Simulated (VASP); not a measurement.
Given:

```
CELL_PARAMETERS angstrom
      4.73800     0.00000     0.00000
      0.00000     5.75157     0.00000
      0.00000     0.00000     5.24811
ATOMIC_POSITIONS crystal
  Sn 0.50000 0.66546 0.75000
  Sn 0.50000 0.33454 0.25000
  Sn 0.00000 0.83454 0.25000
  Sn 0.00000 0.16546 0.75000
  O  0.73025 0.60717 0.07864
  O  0.26975 0.39283 0.92136
  O  0.76975 0.89283 0.57864
  O  0.23025 0.10717 0.42136
  O  0.23025 0.89283 0.92136
  O  0.76975 0.10717 0.07864
  O  0.26975 0.60717 0.42136
  O  0.73025 0.39283 0.57864
```

The numbers are results of r2SCAN meta-GGA, VASP's PBE PAW potentials (set 64) (plane waves; VASP 6.6.1), not measurements. Settings: 520 eV cut-off, 5×5×5 Γ-centred mesh, tetrahedra with Blöchl corrections, potentials Sn_d O.

The cores are frozen, which limits the accuracy of field gradients.

**Question.** Give the principal components of the electric field gradient (V/Å²) and the asymmetry η at each nucleus. Label the components so that |Vzz| ≥ |Vxx| ≥ |Vyy|, with η = (Vyy − Vxx)/Vzz (many texts swap x and y).

**Answer.** 
```tsv
atom	Vxx	Vyy	Vzz	η
Sn1	21.2	6.6	-27.8	0.52
Sn2	21.2	6.6	-27.8	0.52
Sn3	21.2	6.6	-27.8	0.52
Sn4	21.2	6.6	-27.8	0.52
O5	73.1	30.6	-103.8	0.41
O6	73.1	30.6	-103.8	0.41
O7	73.1	30.6	-103.8	0.41
O8	73.1	30.6	-103.8	0.41
O9	73.1	30.6	-103.8	0.41
O10	73.1	30.6	-103.8	0.41
O11	73.1	30.6	-103.8	0.41
O12	73.1	30.6	-103.8	0.41
```

The structure comes from a computed database's SnO2 entry (Pbcn); how it stands against other phases isn't given here. It was relaxed first.
